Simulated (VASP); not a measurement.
# Sr2SbH (R-3m) in VASP: single point with PBE

Aim: the single point of Sr2SbH with PBE.

Program: VASP 6.6.1. These are calculated values, not measurements. Logs are shortened: lines on timing, memory, paths and dates and some standing lists are left out, and cuts for length are marked.

### 1 The cell of the first run

It takes space group R-3m (No. 166, trigonal). Conventional cell: a = 4.950 Å, b = 4.950 Å, c = 16.726 Å, α = 90.00°, β = 90.00°, γ = 120.00°. Within 4.1 Å of Sr (site symmetry 3m) lie 3 H at 3.11 Å and 4 Sb at 3.26 to 4.01 Å and 3 Sr at 3.76 Å. H (site symmetry -3m) has 6 Sr at 3.11 Å and 6 Sb at 3.99 Å within 4.1 Å. Within 4.3 Å of Sb (site symmetry -3m) lie 8 Sr at 3.26 to 4.01 Å and 6 H at 3.99 Å.

### 2 Single point, PBE

INCAR reads:

```
ALGO     = Normal         # electronic algorithm
EDIFF    = 1E-6           # SCF threshold, eV
ENCUT    = 520            # plane-wave cutoff, eV
GGA      = PE             # functional
ISIF     = 2              # what is computed and relaxed
ISMEAR   = 0              # smearing method
LASPH    = True           # aspherical terms in the spheres
LCHARG   = False          # write CHGCAR
LREAL    = False          # projectors in reciprocal space
LWAVE    = False          # write WAVECAR
NBANDS   = 21             # bands
NELM     = 60             # most SCF steps
PREC     = Accurate       # precision mode
SIGMA    = 0.01           # smearing width, eV
```

KPOINTS reads:

```
k-points
0
Gamma
  8 8 8
```

POSCAR reads:

```
Sr2SbH
1.0
    2.4750813002      1.4289888549      5.5753924654
   -2.4750813002      1.4289888549      5.5753924654
    0.0000000000     -2.8579777098      5.5753924654
Sr H Sb
2 1 1
Direct
    0.7396887381      0.7396887381      0.7396887381
    0.2603112619      0.2603112619      0.2603112619
    0.0000000000      0.0000000000      0.0000000000
    0.5000000000      0.5000000000      0.5000000000
```

Potentials or basis: VASP PAW PBE potentials, release 64 (Sr_sv, H, Sb).

The run is started by

```bash
$ cat potpaw_PBE.64/Sr_sv/POTCAR potpaw_PBE.64/H/POTCAR potpaw_PBE.64/Sb/POTCAR > POTCAR
$ mpirun -np 1 vasp_std > vasp.out
```

OUTCAR:

```text
EDIFF = 1E-6
   ENCUT = 520
   GGA = PE
   ISIF = 2
   ISMEAR = 0
   LASPH = True
   LREAL = False
   NELM = 60
   PREC = Accurate

 ion  position               nearest neighbor table
   1  0.740  0.740  0.740-   4 3.26   4 3.26   4 3.26   2 3.76   2 3.76   2 3.76   4 4.01   2 4.24
                             2 4.24   2 4.24
   2  0.260  0.260  0.260-   4 3.26   4 3.26   4 3.26   1 3.76   1 3.76   1 3.76   4 4.01   1 4.24
                             1 4.24   1 4.24
   3  0.000  0.000  0.000-
   4  0.500  0.500  0.500-   2 3.26   1 3.26   2 3.26   2 3.26   1 3.26   1 3.26   2 4.01   1 4.01

  LATTYP: Found a trigonal (rhomboedric) cell.
 ALAT       =     6.2652244759
 COS(alpha) =     0.6878698926

  Lattice vectors:

 A1 = (   2.4750813002,   1.4289888549,   5.5753924654)
 A2 = (  -2.4750813002,   1.4289888549,   5.5753924654)
 A3 = (   0.0000000000,  -2.8579777098,   5.5753924654)

Analysis of symmetry for initial positions (statically):
=====================================================================
 Subroutine PRICEL returns:
 Original cell was already a primitive cell.

 Routine SETGRP: Setting up the symmetry group for a
 trigonal (rhombohedral) supercell.

 Subroutine GETGRP returns: Found 12 space group operations
 (whereof 12 operations were pure point group operations)
 out of a pool of 12 trial point group operations.

The static configuration has the point symmetry D_3d.

Analysis of symmetry for dynamics (positions and initial velocities):
=====================================================================
 Subroutine PRICEL returns:
 Original cell was already a primitive cell.

 Routine SETGRP: Setting up the symmetry group for a
 trigonal (rhombohedral) supercell.

 Subroutine GETGRP returns: Found 12 space group operations
 (whereof 12 operations were pure point group operations)
 out of a pool of 12 trial point group operations.

The dynamic configuration has the point symmetry D_3d.

 Subroutine INISYM returns: Found 12 space group operations
 (whereof 12 operations are pure point group operations),
 and found     1 'primitive' translations

----------------------------------------------------------------------------------------

                                     Primitive cell

[... 90 lines left out ...]
   LSORBIT =      F    spin-orbit coupling
   LASPH  =      T    aspherical Exc in radial PAW
   ENCUT  =  520.0 eV  38.22 Ry    6.18 a.u.  11.65 11.65 11.65*2*pi/ulx,y,z
   NELM   =     60;   NELMIN=  2; NELMDL= -5     # of ELM steps
   EDIFF  = 0.1E-05   stopping-criterion for ELM
   LREAL  =      F    real-space projection
   EDIFFG = 0.1E-04   stopping-criterion for IOM
   NSW    =      0    number of steps for IOM
   IBRION =     -1    ionic relax: 0-MD 1-quasi-New 2-CG
   NFREE  =      0    steps in history (QN), initial steepest desc. (CG)
   ISIF   =      2    stress and relaxation
   ISYM   =      2    0-nonsym 1-usesym 2-fastsym
   POTIM  = 0.5000    time-step for ionic-motion
   TEBEG  =    0.0;   TEEND  =   0.0 temperature during run
   PSTRESS=    0.0 pullay stress
   NELECT =      26.0000    total number of electrons
   NUPDOWN=      -1.0000    fix difference up-down
   EMIN   =  10.00;   EMAX   =-10.00  energy-range for DOS
   EFERMI =   0.00;   METHOD = LEGACY
   ISMEAR =     0;   SIGMA  =   0.01  broadening in eV -4-tet -1-fermi 0-gaus
   EFERMI_NEDOS =   21; number of points for ismear=-14 and -15
   IALGO  =     38    algorithm
   IMIX   =      4    mixing-type and parameters
     AMIX     =   0.40;   BMIX     =  1.00
     AMIX_MAG =   1.60;   BMIX_MAG =  1.00
  volume/ion in A,a.u.               =      29.58       199.61
  Fermi-wavevector in a.u.,A,eV,Ry     =   0.987911  1.866880 13.278840  0.975967
  Thomas-Fermi vector in A             =   2.119399
   LORBIT       =      0    0 simple, 1 ext, 2 COOP (PROOUT), +10 PAW based schemes
   GGA     = PE    functional components
   LHFCALC =     F    Hartree Fock is set to
   AEXX    =    0.0000 exact exchange contribution
   IVDW    =     0    specifies the selected vdW correction
   LEPSILON=     F    determine dielectric tensor
   LRPA    =     F    only Hartree local field effects (RPA)
 non-spin polarized calculation
 Gauss-broadening in eV      SIGMA  =   0.01
  energy-cutoff  :      520.00
  volume of cell :      118.32
 maximum number of plane-waves:      3203
   NGX = 23   NGY = 23   NGZ = 23

 number of electron      26.0000000 magnetization

 Free energy of the ion-electron system (eV)
  ---------------------------------------------------
  ext. energy  EPLUGINS =         0.00000000
  ---------------------------------------------------
  free energy    TOTEN  =       -13.36695105 eV

  energy without entropy =      -13.36695105  energy(sigma->0) =      -13.36695105

 E-fermi :   2.9589     XC(G=0):  -8.4560

 val. band max:        2.8188678897   @ k =   0.5000   0.5000   0.5000
 cond. band min:       3.7272930930   @ k =   0.5000   0.0000   0.0000
 fundamental gap:      0.9084252033
 Fermi energy:         2.9588686560

 k-point     1 :       0.0000    0.0000    0.0000
  band No.  band energies     occupation
      1     -32.8563      2.00000
      2     -32.8106      2.00000
      3     -15.0470      2.00000
      4     -14.8871      2.00000
      5     -14.8871      2.00000
      6     -14.7697      2.00000
[... 565 lines left out ...]
     20       7.4767      0.00000
     21       7.6117      0.00000

 [... further k-points ...]

------------------------ aborting loop because EDIFF is reached ----------------------------------------

  FORCE on cell =-STRESS in cart. coord.  units (eV):
  Direction    XX          YY          ZZ          XY          YZ          ZX
  --------------------------------------------------------------------------------------
  -------------------------------------------------------------------------------------
  Total        0.0898261      0.0898261      0.0718891      0.0000000     -0.0000000      0.0000000
  in kB        1.2163773      1.2163773      0.9734829      0.0000000     -0.0000000      0.0000000
  external PRESSURE =       1.1354125 kB  Pullay stress =       0.0000000 kB

 VOLUME and BASIS-vectors are now :
 -----------------------------------------------------------------------------
  energy-cutoff  :      520.00
  volume of cell :      118.32
      direct lattice vectors                 reciprocal lattice vectors
     2.475081300  1.428988855  5.575392465     0.202013566  0.116632587  0.059786524
    -2.475081300  1.428988855  5.575392465    -0.202013566  0.116632587  0.059786524
     0.000000000 -2.857977710  5.575392465     0.000000000 -0.233265174  0.059786524

 POSITION                                       TOTAL-FORCE (eV/Angst)
 -----------------------------------------------------------------------------------
      0.00000      0.00000     12.37217         0.000000      0.000000     -0.009917
      0.00000      0.00000      4.35401         0.000000     -0.000000      0.009917
      0.00000      0.00000      0.00000        -0.000000     -0.000000     -0.000000
      0.00000      0.00000      8.36309         0.000000     -0.000000     -0.000000
 -----------------------------------------------------------------------------------
    total drift:                                0.000000      0.000000     -0.000000

  FREE ENERGIE OF THE ION-ELECTRON SYSTEM (eV)
  ---------------------------------------------------
  free  energy   TOTEN  =       -13.3669510461 eV

  energy  without entropy=      -13.3669510461  energy(sigma->0) =      -13.36695105
```

Wall time 4.2 min (1 thread of Intel Xeon Platinum 8259CL at 2.50GHz (Skylake/Cascade Lake), shared host); peak memory 0.42 GiB.

Results:

```
Free energy            : -13.3670 eV
Pressure               : 0.1 GPa
Largest force          : 0.010 eV/Å
Band gap on the k mesh : 0.91 eV, indirect (least direct gap 1.76 eV)
```

Forces in eV/Å, atoms in the order of the input:
```
Sr   0.000  0.000 -0.010
Sr   0.000  0.000  0.010
H    0.000  0.000  0.000
Sb   0.000  0.000  0.000
```

Caveat: spin-orbit coupling is left out, which moves the levels of the heavy elements. PBE gaps usually lie below the measured ones, often by a third to a half.
